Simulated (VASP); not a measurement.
A 71-atom supercell of SiC (4h) holds Si vacancy in charge state -2. It is relaxed twice, once without spin polarisation (0 μB) and once spin-polarised with the total moment held at 2 μB. These are PBE GGA, VASP's PBE PAW potentials (set 64) (plane waves; VASP) values and carry that method's errors. Run with PREC = Normal, LREAL = Auto, ISYM = 0, NELECT = 286.0, EDIFF = 1E-5, 400 eV cut-off, 1×1×1 Γ-centred mesh, Gaussian smearing of 0.050 eV, potentials Si C.

The cell is charged, with a uniform compensating background. The supercell is sampled at Γ alone, which is coarse: total energies, pressure and levels can be off, energies of defects by several tenths of an eV.

Q: Which spin state lies lower, and by how much?

A: The state with 2 μB lies lower, by 0.43 eV. The reference at 0 μB is the run without spin polarisation, which has partly filled levels; a singlet with antiparallel spins was not tried and could lie lower than that run.

The cell is a supercell with a defect, built from SiC (4h).
